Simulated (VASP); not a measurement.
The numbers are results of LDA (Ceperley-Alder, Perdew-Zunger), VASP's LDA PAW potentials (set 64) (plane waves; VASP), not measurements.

A VASP calculation is set up with these files.

**KPOINTS**
```
kpoints
0
Gamma
  12 12 12
```

INCAR:
```
# general
SYSTEM  = TlBr
PREC    = Accurate
ENCUT   = 400   # plane-wave cut-off (eV)
LREAL   = .FALSE.   # projection in real space or not
LASPH   = .TRUE.
NBANDS  = 42

# electronic loop
EDIFF   = 1E-7   # SCF stop (eV)
NELM    = 100   # most electronic steps
ALGO    = Normal
LMAXMIX = 4   # l cut-off of mixed one-centre charges

# smearing
ISMEAR  = 0
SIGMA   = 0.01   # width (eV)

# output
LWAVE   = .FALSE.
LCHARG  = .FALSE.
NEDOS   = 1001   # DOS grid

# other
LOPTICS = .TRUE.
CSHIFT  = 0.1
```

File POSCAR:
```
TlBr
1
    3.8425126900     0.0000000000     0.0000000000
    0.0000000000     3.8425126900     0.0000000000
    0.0000000000     0.0000000000     3.8425126900
Tl Br
1 1
Direct
  0.0000000000   0.0000000000   0.0000000000
  0.5000000000   0.5000000000   0.5000000000
```

POTCAR, in this order: Tl_d Br (LDA.64 set). Program: vasp_std.

Unless said otherwise, spin-orbit coupling is left out, though it shifts the bands of the heavy elements here.

### Question
What does the run give for the energy per atom (σ→0), band gap (on the k-mesh)?

### Answer

```
Property                          Result
------------------------  --------------
energy per atom (σ→0)     -3.278 eV/atom
band gap (on the k-mesh)         1.35 eV
```

File OSZICAR:
```
...
DAV:   7    -0.655888777169E+01    0.18970E-01   -0.35031E-02  8562   0.486E-01    0.101E+00
DAV:   8    -0.655685072253E+01    0.20370E-02   -0.34307E-03  8222   0.188E-01    0.726E-02
DAV:   9    -0.655681519099E+01    0.35532E-04   -0.20379E-04  8428   0.447E-02    0.349E-02
DAV:  10    -0.655682012616E+01   -0.49352E-05   -0.17605E-05  8422   0.100E-02    0.863E-03
DAV:  11    -0.655681972937E+01    0.39679E-06   -0.37875E-06  8186   0.619E-03    0.308E-03
DAV:  12    -0.655681967222E+01    0.57152E-07   -0.50113E-07  8206   0.180E-03
   1 F= -.65568197E+01 E0= -.65568197E+01  d E =-.164794E-11
 imaginary and real dielectric function
```

The compound is TlBr in the CsCl type structure. It was relaxed first, which changed the volume by -11 %.
